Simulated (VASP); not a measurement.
# Cd2SeS (R-3m) in VASP: a series of runs

Runs on Cd2SeS. Level: PBEsol. Tasks: single point.

Everything below comes from runs of VASP 6.6.1. Logs are shortened: lines on timing, memory, paths and dates and some standing lists are left out, and cuts for length are marked.

## Step 1: The cell of the first run

The structure is trigonal, space group R-3m (No. 166). The conventional cell has a = 3.939 Å, b = 3.939 Å, c = 19.296 Å, α = 90.00°, β = 90.00°, γ = 120.00°. S (site symmetry -3m) has 6 Cd at 2.75 Å within 3.6 Å. Within 3.7 Å of Se (site symmetry -3m) lie 6 Cd at 2.82 Å. Within 3.6 Å of Cd (site symmetry 3m) lie 3 S at 2.75 Å and 3 Se at 2.82 Å.

## Step 2: Single point, PBEsol

INCAR

```
  ALGO = Normal
  EDIFF = 1E-7
  ENCUT = 520
  GGA = PS
  ISIF = 2
  ISMEAR = 0
  LASPH = True
  LCHARG = True
  LELF = True
  LREAL = False
  LVHAR = True
  LWAVE = False
  NBANDS = 26
  NELM = 100
  PREC = Accurate
  SIGMA = 0.2
```

KPOINTS

```
k-points
0
Gamma
  6 6 6
```

POSCAR

```
Cd2SeS
1.0
    1.9694779008      1.1370785962      6.4318416944
   -1.9694779008      1.1370785962      6.4318416944
    0.0000000000     -2.2741571924      6.4318416944
S Se Cd
1 1 2
Direct
    1.0000000000      0.0000000000      0.0000000000
    0.5000000000      0.5000000000      0.5000000000
    0.2530031832      0.2530031832      0.2530031832
    0.7469968168      0.7469968168      0.7469968168
```

Potentials or basis: VASP PAW PBE potentials, release 64 (S, Se, Cd).

The run is started by

```bash
$ cat potpaw_PBE.64/S/POTCAR potpaw_PBE.64/Se/POTCAR potpaw_PBE.64/Cd/POTCAR > POTCAR
$ mpirun -np 1 vasp_std > vasp.out
```

OUTCAR:

```text
EDIFF = 1E-7
   ENCUT = 520
   GGA = PS
   ISIF = 2
   ISMEAR = 0
   LASPH = True
   LREAL = False
   NELM = 100
   PREC = Accurate

 ion  position               nearest neighbor table
   1  0.000  0.000  0.000-   4 2.75   4 2.75   3 2.75   3 2.75   4 2.75   3 2.75
   2  0.500  0.500  0.500-   3 2.82   3 2.82   4 2.82   4 2.82   3 2.82   4 2.82
   3  0.253  0.253  0.253-   1 2.75   1 2.75   1 2.75   2 2.82   2 2.82   2 2.82
   4  0.747  0.747  0.747-   1 2.75   1 2.75   1 2.75   2 2.82   2 2.82   2 2.82

  LATTYP: Found a trigonal (rhomboedric) cell.
 ALAT       =     6.8220509026
 COS(alpha) =     0.8333127781

  Lattice vectors:

 A1 = (   1.9694779008,   1.1370785962,   6.4318416944)
 A2 = (  -1.9694779008,   1.1370785962,   6.4318416944)
 A3 = (   0.0000000000,  -2.2741571924,   6.4318416944)

Analysis of symmetry for initial positions (statically):
=====================================================================
 Subroutine PRICEL returns:
 Original cell was already a primitive cell.

 Routine SETGRP: Setting up the symmetry group for a
 trigonal (rhombohedral) supercell.

 Subroutine GETGRP returns: Found 12 space group operations
 (whereof 12 operations were pure point group operations)
 out of a pool of 12 trial point group operations.

The static configuration has the point symmetry D_3d.

Analysis of symmetry for dynamics (positions and initial velocities):
=====================================================================
 Subroutine PRICEL returns:
 Original cell was already a primitive cell.

 Routine SETGRP: Setting up the symmetry group for a
 trigonal (rhombohedral) supercell.

 Subroutine GETGRP returns: Found 12 space group operations
 (whereof 12 operations were pure point group operations)
 out of a pool of 12 trial point group operations.

The dynamic configuration has the point symmetry D_3d.

 Subroutine INISYM returns: Found 12 space group operations
 (whereof 12 operations are pure point group operations),
 and found     1 'primitive' translations

----------------------------------------------------------------------------------------

                                     Primitive cell

  volume of cell :      86.4228

  direct lattice vectors                    reciprocal lattice vectors
     1.969477901  1.137078596  6.431841694     0.253874390  0.146574447  0.051825488
    -1.969477901  1.137078596  6.431841694    -0.253874390  0.146574447  0.051825488
     0.000000000 -2.274157192  6.431841694     0.000000000 -0.293148894  0.051825488

  length of vectors
     6.822050903  6.822050903  6.822050903     0.297694735  0.297694735  0.297694735

  position of ions in fractional coordinates (direct lattice)
     0.000000000  0.000000000  0.000000000
     0.500000000  0.500000000  0.500000000
     0.253003183  0.253003183  0.253003183
     0.746996817  0.746996817  0.746996817

  ion indices of the primitive-cell ions
   primitive index   ion index
                 1           1
                 2           2
                 3           3
                 4           4

----------------------------------------------------------------------------------------

 KPOINTS: k-points

Automatic generation of k-mesh.
 Grid dimensions read from file:
 generate k-points for:    6    6    6

 Generating k-lattice:

  Cartesian coordinates                     Fractional coordinates (reciprocal lattice)
     0.042312398  0.024429075  0.008637581     0.166666667  0.000000000  0.000000000
    -0.042312398  0.024429075  0.008637581     0.000000000  0.166666667  0.000000000
     0.000000000 -0.048858149  0.008637581     0.000000000  0.000000000  0.166666667

  Length of vectors
     0.049615789  0.049615789  0.049615789

  Shift w.r.t. Gamma in fractional coordinates (k-lattice)
     0.000000000  0.000000000  0.000000000

 Subroutine IBZKPT returns following result:
 ===========================================

 Found     32 irreducible k-points:

 Following reciprocal coordinates:
            Coordinates               Weight
  0.000000  0.000000  0.000000      1.000000
  0.166667  0.000000  0.000000      6.000000
  0.333333  0.000000 -0.000000      6.000000
  0.500000 -0.000000  0.000000      3.000000
  0.166667  0.166667  0.000000      6.000000
  0.333333  0.166667  0.000000     12.000000
[... 16 lines left out ...]
  0.500000  0.500000  0.166667      6.000000
 -0.333333  0.500000  0.166667     12.000000
 [... further k-points ...]
   k-points           NKPTS =     32   k-points in BZ     NKDIM =     32   number of bands    NBANDS=     26
   number of dos      NEDOS =    301   number of ions     NIONS =      4
   total plane-waves  NPLWV = 157464
   dimension x,y,z NGX =    54 NGY =   54 NGZ =   54
   dimension x,y,z NGXF=   108 NGYF=  108 NGZF=  108
   ions per type =               1   1   2
   NGX,Y,Z   is equivalent  to a cutoff of  13.16, 13.16, 13.16 a.u.
   NGXF,Y,Z  is equivalent  to a cutoff of  26.32, 26.32, 26.32 a.u.
 SYSTEM =  unknown system
   PREC   = accura    normal or accurate (medium, high low for compatibility)
   ISTART =      0    job   : 0-new  1-cont  2-samecut
   ICHARG =      2    charge: 1-file 2-atom 10-const
   ISPIN  =      1    spin polarized calculation?
   LNONCOLLINEAR =      F non collinear calculations
   LSORBIT =      F    spin-orbit coupling
   LASPH  =      T    aspherical Exc in radial PAW
   ENCUT  =  520.0 eV  38.22 Ry    6.18 a.u.  12.68 12.68 12.68*2*pi/ulx,y,z
   NELM   =    100;   NELMIN=  2; NELMDL= -5     # of ELM steps
   EDIFF  = 0.1E-06   stopping-criterion for ELM
   LREAL  =      F    real-space projection
   EDIFFG = 0.1E-05   stopping-criterion for IOM
   NSW    =      0    number of steps for IOM
   IBRION =     -1    ionic relax: 0-MD 1-quasi-New 2-CG
   NFREE  =      0    steps in history (QN), initial steepest desc. (CG)
   ISIF   =      2    stress and relaxation
   ISYM   =      2    0-nonsym 1-usesym 2-fastsym
   POTIM  = 0.5000    time-step for ionic-motion
   TEBEG  =    0.0;   TEEND  =   0.0 temperature during run
   PSTRESS=    0.0 pullay stress
   NELECT =      36.0000    total number of electrons
   NUPDOWN=      -1.0000    fix difference up-down
   EMIN   =  10.00;   EMAX   =-10.00  energy-range for DOS
   EFERMI =   0.00;   METHOD = LEGACY
   ISMEAR =     0;   SIGMA  =   0.20  broadening in eV -4-tet -1-fermi 0-gaus
   EFERMI_NEDOS =   21; number of points for ismear=-14 and -15
   IALGO  =     38    algorithm
   IMIX   =      4    mixing-type and parameters
     AMIX     =   0.40;   BMIX     =  1.00
     AMIX_MAG =   1.60;   BMIX_MAG =  1.00
  volume/ion in A,a.u.               =      21.61       145.80
  Fermi-wavevector in a.u.,A,eV,Ry     =   1.222643  2.310460 20.338743  1.494855
  Thomas-Fermi vector in A             =   2.357782
   LORBIT       =      0    0 simple, 1 ext, 2 COOP (PROOUT), +10 PAW based schemes
   GGA     = PS    functional components
   LHFCALC =     F    Hartree Fock is set to
   AEXX    =    0.0000 exact exchange contribution
   IVDW    =     0    specifies the selected vdW correction
   LEPSILON=     F    determine dielectric tensor
   LRPA    =     F    only Hartree local field effects (RPA)
 non-spin polarized calculation
 Gauss-broadening in eV      SIGMA  =   0.20
  energy-cutoff  :      520.00
  volume of cell :       86.42
 maximum number of plane-waves:      2381
 NGX is ok and might be reduce to    54
   NGX = 25   NGY = 25   NGZ = 25

 number of electron      35.9999998 magnetization

 Free energy of the ion-electron system (eV)
  ---------------------------------------------------
  ext. energy  EPLUGINS =         0.00000000
  ---------------------------------------------------
  free energy    TOTEN  =       -12.59404111 eV

  energy without entropy =      -12.57954367  energy(sigma->0) =      -12.58679239

 E-fermi :   2.8415     XC(G=0): -10.4941

 val. band max:        2.7519440317   @ k =   0.0000   0.0000   0.0000
 cond. band min:       2.8988857586   @ k =  -0.3333  -0.3333   0.1667
 fundamental gap:      0.1469417268
 Fermi energy:         2.8415051351

 k-point     1 :       0.0000    0.0000    0.0000
  band No.  band energies     occupation
      1     -10.3647      2.00000
      2      -9.2600      2.00000
      3      -5.4132      2.00000
      4      -5.4132      2.00000
      5      -5.3558      2.00000
      6      -5.1308      2.00000
[... 18 lines left out ...]
     25      11.5317      0.00000
     26      11.5317      0.00000

 k-point     2 :       0.1667    0.0000    0.0000
  band No.  band energies     occupation
      1     -10.1631      2.00000
      2      -9.2803      2.00000
      3      -5.3642      2.00000
      4      -5.3056      2.00000
      5      -5.2293      2.00000
      6      -5.2052      2.00000
[... 18 lines left out ...]
     25      10.5469      0.00000
     26      11.0585      0.00000

 k-point     3 :       0.3333    0.0000   -0.0000
  band No.  band energies     occupation
      1      -9.7137      2.00000
      2      -9.2904      2.00000
      3      -5.3015      2.00000
      4      -5.2812      2.00000
      5      -5.2286      2.00000
      6      -5.1910      2.00000
[... 18 lines left out ...]
     25      10.5555      0.00000
     26      10.6575      0.00000

 k-point     4 :       0.5000   -0.0000    0.0000
  band No.  band energies     occupation
      1      -9.4452      2.00000
      2      -9.3004      2.00000
      3      -5.2547      2.00000
      4      -5.2236      2.00000
      5      -5.2215      2.00000
      6      -5.2052      2.00000
[... 18 lines left out ...]
     25      10.4839      0.00000
     26      10.7013      0.00000
[... 496 lines left out ...]
      1      -9.4505      2.00000
      2      -9.2998      2.00000
      3      -5.3726      2.00000
      4      -5.3251      2.00000
      5      -5.2011      2.00000
      6      -5.1982      2.00000
[... 18 lines left out ...]
     25      10.2681      0.00000
     26      11.2582      0.00000

 k-point    23 :       0.5000    0.5000    0.1667
  band No.  band energies     occupation
      1      -9.5881      2.00000
      2      -9.4209      2.00000
      3      -5.3782      2.00000
      4      -5.3392      2.00000
      5      -5.2414      2.00000
      6      -5.2324      2.00000
[... 18 lines left out ...]
     25      11.0339      0.00000
     26      12.2124      0.00000

 k-point    24 :      -0.3333    0.5000    0.1667
  band No.  band energies     occupation
      1      -9.4570      2.00000
      2      -9.2841      2.00000
      3      -5.3221      2.00000
      4      -5.2631      2.00000
      5      -5.2438      2.00000
      6      -5.2323      2.00000
[... 18 lines left out ...]
     25      11.1514      0.00000
     26      11.8098      0.00000

 [... further k-points ...]
[... 5 lines left out ...]
  --------------------------------------------------------------------------------------
  -------------------------------------------------------------------------------------
  Total       -0.9684056     -0.9684056     -0.8850339      0.0000000     -0.0000000     -0.0000000
  in kB      -17.9531101    -17.9531101    -16.4074955      0.0000000     -0.0000000     -0.0000000
  external PRESSURE =     -17.4379052 kB  Pullay stress =       0.0000000 kB

 VOLUME and BASIS-vectors are now :
 -----------------------------------------------------------------------------
  energy-cutoff  :      520.00
  volume of cell :       86.42
      direct lattice vectors                 reciprocal lattice vectors
     1.969477901  1.137078596  6.431841694     0.253874390  0.146574447  0.051825488
    -1.969477901  1.137078596  6.431841694    -0.253874390  0.146574447  0.051825488
     0.000000000 -2.274157192  6.431841694     0.000000000 -0.293148894  0.051825488

 POSITION                                       TOTAL-FORCE (eV/Angst)
 -----------------------------------------------------------------------------------
      0.00000      0.00000      0.00000        -0.000000      0.000000      0.000000
      0.00000      0.00000      9.64776         0.000000      0.000000      0.000000
      0.00000      0.00000      4.88183        -0.000000     -0.000000      0.051080
      0.00000      0.00000     14.41370        -0.000000      0.000000     -0.051080
 -----------------------------------------------------------------------------------
    total drift:                               -0.000000     -0.000000      0.000000

  FREE ENERGIE OF THE ION-ELECTRON SYSTEM (eV)
  ---------------------------------------------------
  free  energy   TOTEN  =       -12.5940411123 eV

  energy  without entropy=      -12.5795436708  energy(sigma->0) =      -12.58679239
```

Wall time 8.1 min (1 thread of Intel Xeon 8259CL, shared host); peak memory 0.43 GiB.

What came out:

| Quantity | Value |
| --- | --- |
| Free energy | -12.5940 eV |
| Pressure | -1.7 GPa |
| Largest force | 0.051 eV/Å |
| Band gap on the k mesh | zero (bands 18 and 19 overlap by 0.10 eV) |

Forces on the atoms (eV/Å):
```
S    0.000  0.000  0.000
Se   0.000  0.000  0.000
Cd   0.000  0.000  0.051
Cd   0.000  0.000 -0.051
```

Caveat: semilocal functionals underestimate gaps, and a narrow one can read as zero; the PAW data sets were made with another functional, which shifts forces and pressure a little.

## Step 3: Single point, PBEsol

INCAR

```
ALGO = Normal
EDIFF = 1E-6
ENCUT = 520
GGA = PS
ISIF = 2
ISMEAR = 0
LASPH = True
LCHARG = True
LELF = True
LREAL = False
LVHAR = True
LWAVE = False
NBANDS = 26
NELM = 60
PREC = Accurate
SIGMA = 0.001
```

KPOINTS is that of step 2.

POSCAR is that of step 2.

Potentials or basis: VASP PAW PBE potentials, release 64 (S, Se, Cd).

The run is started by

```bash
$ cat potpaw_PBE.64/S/POTCAR potpaw_PBE.64/Se/POTCAR potpaw_PBE.64/Cd/POTCAR > POTCAR
$ mpirun -np 1 vasp_std > vasp.out
```

It took 7.8 min on 1 thread of Intel Xeon 8259CL, shared host; peak memory 0.43 GiB.

Results (log left out):

```
Free energy            : -12.5860 eV
Pressure               : -1.8 GPa
Largest force          : 0.043 eV/Å
Band gap on the k mesh : zero (bands 18 and 19 overlap by 0.11 eV)
```

Forces in eV/Å, atoms in the order of the input:
```
S    0.000  0.000  0.000
Se   0.000  0.000  0.000
Cd   0.000  0.000  0.043
Cd   0.000  0.000 -0.043
```

Stress tensor (GPa, compression positive):
```
-1.79  0.00  0.00
 0.00 -1.79  0.00
 0.00  0.00 -1.68
```

Levels at points of the mesh, in eV from the Fermi level:
| k point | band 15 | band 16 | band 17 | band 18 | band 19 | band 20 | band 21 | band 22 |
| --- | --- | --- | --- | --- | --- | --- | --- | --- |
| (0.00, 0.00, 0.00) | -0.90 | -0.80 | 0.04 | 0.04 | 0.35 | 3.05 | 5.40 | 5.40 |
| (0.50, 0.00, 0.00) | -2.32 | -2.09 | -1.58 | -1.09 | 2.11 | 2.17 | 5.75 | 5.99 |
| (0.50, 0.50, 0.00) | -2.30 | -2.27 | -0.29 | -0.09 | -0.07 | 3.03 | 5.38 | 5.41 |
| (0.50, 0.50, 0.50) | -0.78 | -0.78 | -0.15 | -0.15 | 2.80 | 2.98 | 6.29 | 6.61 |

Caveat: semilocal functionals underestimate gaps, and a narrow one can read as zero; the PAW data sets were made with another functional, which shifts forces and pressure a little.

The gap in the log of VASP goes by the Fermi energy; the results here count the filled bands.